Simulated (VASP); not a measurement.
Runs of VASP 6.6.1 on ZnP. It takes space group Pm-3m (No. 221, cubic). Conventional cell: a = 3.419 Å, b = 3.419 Å, c = 3.419 Å, α = 90.00°, β = 90.00°, γ = 90.00°. Around Zn (site symmetry m-3m) lie 8 P at 2.96 Å. P (site symmetry m-3m) has 8 Zn at 2.96 Å as nearest neighbours. The cell was built by a generator and needn't be a form met in nature.

| task | level | pressure (GPa) |
| --- | --- | --- |
| band structure | BLYP | -6.5 |
| single point | PBE | -11.8 |
| band structure | PW91 | (a) |
| band structure | PBE | -11.8 |

Alike in all rows: potentials or basis VASP PAW PBE potentials, release 64 (Zn, P); no spin polarisation; cell as given; k mesh 8 × 8 × 8; cutoff (eV) 520; smearing fermi-dirac 0.05 eV.

Task: Estimate the missing entries.

Result: (a) -11.6.

Caveats: the PAW data sets were made with another functional, which shifts forces and pressure a little (some runs).

Cost: 4 timed runs behind this (inputs of 2 atoms) needed 11 to 32 s of wall time each, on one MPI rank of Intel Xeon 6975P-C (Granite Rapids) or Intel Xeon Platinum 8488C (Sapphire Rapids). The hosts were shared with other jobs.
